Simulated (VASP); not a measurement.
# HfGeTe (P1) in VASP: notebook

The runs below take HfGeTe through single point, with PBE.

Everything below comes from runs of VASP 6.6.1. Logs are shortened: lines on timing, memory, paths and dates and some standing lists are left out, and cuts for length are marked.

## (1) The cell of the first run

The typed cell holds 6 atoms: a = 3.832 Å, b = 3.780 Å, c = 8.277 Å, α = 90.25°, β = 89.71°, γ = 90.64°.

## (2) Single point, PBE

INCAR reads:

```
SYSTEM = HfGeTe
PREC = Accurate ; ENCUT = 520
EDIFF = 1E-6 ; ISMEAR = 0
SIGMA = 0.1 ; LREAL = .FALSE.
LASPH = .TRUE. ; NELM = 100
ALGO = Normal ; ISIF = 2
LWAVE = .FALSE. ; LCHARG = .FALSE.
GGA = PE ; NBANDS = 39
```

KPOINTS reads:

```
regular mesh
0
G
  4 4 2
  0 0 0
```

POSCAR reads:

```
HfGeTe
1.0
    3.8324070000     -0.0211480000      0.0097230000
   -0.0211480000      3.7801550000     -0.0083550000
    0.0213550000     -0.0183500000      8.2773640000
Hf Te Ge
2 2 2
Direct
    0.0636566091      0.5455470830      0.2002901060
    0.4684123645      0.9871554844      0.7626569655
    0.0134451074      0.5147526767      0.6024287481
    0.4627586058      0.0260122120      0.4053283062
   -0.0090318211      0.0483130796      0.9828302189
    0.5426052330      0.5227519374      0.0092280395
```

Potentials or basis: VASP PAW PBE potentials, release 64 (Hf_pv, Te, Ge_d).

Launch:

```console
$ cat potpaw_PBE.64/Hf_pv/POTCAR potpaw_PBE.64/Te/POTCAR potpaw_PBE.64/Ge_d/POTCAR > POTCAR
$ mpirun -np 1 vasp_std > vasp.out
```

OUTCAR:

```text
SYSTEM = HfGeTe
   PREC = Accurate
   ENCUT = 520
   EDIFF = 1E-6
   ISMEAR = 0
   LREAL = .FALSE.
   LASPH = .TRUE.
   NELM = 100
   ISIF = 2
   GGA = PE

 ion  position               nearest neighbor table
   1  0.064  0.546  0.200-   6 2.42   6 2.55   5 2.61   5 2.64   4 2.91   4 3.03   3 3.34   4 3.39
                             4 3.45
   2  0.468  0.987  0.763-   5 2.59   6 2.72   5 2.72   3 2.81   6 2.88   4 2.96   3 2.98   3 3.06
                             3 3.16
   3  0.013  0.515  0.602-   2 2.81   2 2.98   4 3.01   4 3.05   2 3.06   2 3.16   4 3.23   4 3.32
                             1 3.34
   4  0.463  0.026  0.405-   1 2.91   2 2.96   3 3.01   1 3.03   3 3.05   3 3.23   3 3.32   1 3.39
                             1 3.45
   5  0.991  0.048  0.983-   6 2.51   2 2.59   1 2.61   6 2.62   1 2.64   2 2.72   6 2.77
   6  0.543  0.523  0.009-   1 2.42   5 2.51   1 2.55   5 2.62   2 2.72   5 2.77   2 2.88

  LATTYP: Found a triclinic cell.
 ALAT       =     8.5086628111
 B/A-ratio  =     0.4504206792
 C/A-ratio  =     1.0676736452
 COS(alpha) =     0.0000470539
 COS(beta)  =     0.1831175729
 COS(gamma) =     0.8959019119

  Lattice vectors:

 A1 = (  -7.6436660000,  -3.7378590000,  -0.0110910000)
 A2 = (  -3.8324070000,   0.0211480000,  -0.0097230000)
 A3 = (  -0.0002070000,  -3.7618050000,  -8.2690090000)

Analysis of symmetry for initial positions (statically):
=====================================================================
 Subroutine PRICEL returns:
 Original cell was already a primitive cell.

 Routine SETGRP: Setting up the symmetry group for a
 triclinic supercell.

 Subroutine GETGRP returns: Found  1 space group operations
 (whereof  1 operations were pure point group operations)
 out of a pool of  2 trial point group operations.

The static configuration has the point symmetry C_1 .

Analysis of symmetry for dynamics (positions and initial velocities):
=====================================================================
 Subroutine PRICEL returns:
 Original cell was already a primitive cell.

 Routine SETGRP: Setting up the symmetry group for a
 triclinic supercell.

 Subroutine GETGRP returns: Found  1 space group operations
 (whereof  1 operations were pure point group operations)
 out of a pool of  2 trial point group operations.

The dynamic configuration has the point symmetry C_1 .

 Subroutine INISYM returns: Found  1 space group operations
 (whereof  1 operations are pure point group operations),
 and found     1 'primitive' translations
[... 100 lines left out ...]
   EDIFFG = 0.1E-04   stopping-criterion for IOM
   NSW    =      0    number of steps for IOM
   IBRION =     -1    ionic relax: 0-MD 1-quasi-New 2-CG
   NFREE  =      0    steps in history (QN), initial steepest desc. (CG)
   ISIF   =      2    stress and relaxation
   ISYM   =      2    0-nonsym 1-usesym 2-fastsym
   POTIM  = 0.5000    time-step for ionic-motion
   TEBEG  =    0.0;   TEEND  =   0.0 temperature during run
   PSTRESS=    0.0 pullay stress
   NELECT =      60.0000    total number of electrons
   NUPDOWN=      -1.0000    fix difference up-down
   EMIN   =  10.00;   EMAX   =-10.00  energy-range for DOS
   EFERMI =   0.00;   METHOD = LEGACY
   ISMEAR =     0;   SIGMA  =   0.10  broadening in eV -4-tet -1-fermi 0-gaus
   EFERMI_NEDOS =   21; number of points for ismear=-14 and -15
   IALGO  =     38    algorithm
   IMIX   =      4    mixing-type and parameters
     AMIX     =   0.40;   BMIX     =  1.00
     AMIX_MAG =   1.60;   BMIX_MAG =  1.00
  volume/ion in A,a.u.               =      19.98       134.87
  Fermi-wavevector in a.u.,A,eV,Ry     =   1.299691  2.456061 22.982933  1.689198
  Thomas-Fermi vector in A             =   2.430939
   LORBIT       =      0    0 simple, 1 ext, 2 COOP (PROOUT), +10 PAW based schemes
   GGA     = PE    functional components
   LHFCALC =     F    Hartree Fock is set to
   AEXX    =    0.0000 exact exchange contribution
   IVDW    =     0    specifies the selected vdW correction
   LEPSILON=     F    determine dielectric tensor
   LRPA    =     F    only Hartree local field effects (RPA)
 non-spin polarized calculation
 Gauss-broadening in eV      SIGMA  =   0.10
  energy-cutoff  :      520.00
  volume of cell :      119.91
 maximum number of plane-waves:      3249
 NGX is ok and might be reduce to    30
   NGX = 15   NGY = 15   NGZ = 31

 number of electron      60.0000012 magnetization

 Free energy of the ion-electron system (eV)
  ---------------------------------------------------
  ext. energy  EPLUGINS =         0.00000000
  ---------------------------------------------------
  free energy    TOTEN  =       -36.36014204 eV

  energy without entropy =      -36.35433740  energy(sigma->0) =      -36.35723972

 E-fermi :   8.4468     XC(G=0): -11.4173

 val. band max:        8.3344755532   @ k =   0.0000   0.0000   0.0000
 cond. band min:       8.4639730765   @ k =   0.0000   0.0000   0.5000
 fundamental gap:      0.1294975233
 Fermi energy:         8.4468381380

 k-point     1 :       0.0000    0.0000    0.0000
  band No.  band energies     occupation
      1     -22.7080      2.00000
      2     -22.6514      2.00000
      3     -22.6295      2.00000
      4     -22.6058      2.00000
      5     -22.5870      2.00000
      6     -22.5637      2.00000
[... 829 lines left out ...]
     38      12.0987      0.00000
     39      13.6970      0.00000

------------------------ aborting loop because EDIFF is reached ----------------------------------------

  FORCE on cell =-STRESS in cart. coord.  units (eV):
  Direction    XX          YY          ZZ          XY          YZ          ZX
  --------------------------------------------------------------------------------------
  -------------------------------------------------------------------------------------
  Total       13.3490915      9.8061072     15.0665224      0.6455719      1.1840285     -2.2157030
  in kB      178.3640626    131.0244315    201.3115386      8.6258170     15.8204118    -29.6051456
  external PRESSURE =     170.2333442 kB  Pullay stress =       0.0000000 kB

 VOLUME and BASIS-vectors are now :
 -----------------------------------------------------------------------------
  energy-cutoff  :      520.00
  volume of cell :      119.91
      direct lattice vectors                 reciprocal lattice vectors
     3.832407000 -0.021148000  0.009723000     0.260942367  0.001458356 -0.000669979
    -0.021148000  3.780155000 -0.008355000     0.001458356  0.264548864  0.000582713
     0.021355000 -0.018350000  8.277364000    -0.000305044  0.000265317  0.120812783

 POSITION                                       TOTAL-FORCE (eV/Angst)
 -----------------------------------------------------------------------------------
      0.23670      2.05723      1.65394        -1.797533     -0.064038      6.405468
      1.79056      3.70770      6.30910         1.291415      1.004470     -2.379088
      0.05351      1.93451      4.98235        -1.499995     -0.388684      1.579160
      1.78158      0.08111      3.35933         1.542219      0.015083     -2.809930
      3.81776      0.14364      8.14447        -0.159517     -0.367464     -0.031928
      2.06863      1.96444      0.07729         0.623411     -0.199366     -2.763681
 -----------------------------------------------------------------------------------
    total drift:                               -0.000123     -0.000228      0.000271

  FREE ENERGIE OF THE ION-ELECTRON SYSTEM (eV)
  ---------------------------------------------------
  free  energy   TOTEN  =       -36.3601420420 eV

  energy  without entropy=      -36.3543374028  energy(sigma->0) =      -36.35723972
```

Run time: 42 s. Hardware: 1 thread of Intel Xeon 6975P-C (Granite Rapids), shared host; peak memory 0.27 GiB.

Results:

* Free energy: -36.3601 eV
* Pressure: 17.0 GPa
* Largest force: 6.653 eV/Å
* Band gap on the k mesh: zero (filled and empty bands touch)

Forces in eV/Å, atoms in the order of the input:
```
Hf  -1.798 -0.064  6.405
Hf   1.291  1.004 -2.379
Te  -1.500 -0.389  1.579
Te   1.542  0.015 -2.810
Ge  -0.160 -0.367 -0.032
Ge   0.623 -0.199 -2.764
```

Levels at points of the mesh, in eV from the Fermi level:
```tsv
k point	band 28	band 29	band 30	band 31	band 32	band 33
(0.00, 0.00, 0.00)	-1.83	-0.51	-0.11	0.07	0.93	1.80
(0.50, 0.00, 0.00)	-1.15	-1.04	-0.80	0.02	0.38	1.74
(0.00, 0.50, 0.00)	-1.48	-1.22	-0.78	0.25	0.35	1.29
(0.50, 0.50, 0.00)	-2.69	-1.92	-1.77	2.02	2.44	2.72
(0.00, 0.00, 0.50)	-1.78	-0.36	0.02	0.44	0.55	1.41
(0.50, 0.00, 0.50)	-1.03	-0.68	-0.54	0.32	0.59	1.36
(0.00, 0.50, 0.50)	-1.18	-0.45	-0.20	0.09	0.38	1.37
(0.50, 0.50, 0.50)	-2.52	-1.93	-1.67	0.59	1.10	2.57
```

Caveat: the k points lie up to 0.42 Å⁻¹ apart; spin-orbit coupling is left out, which moves the levels of the heavy elements; forces of over 1 eV/Å act on the atoms, so gaps and moduli don't describe the material at rest.

[end of part 1 of 2]
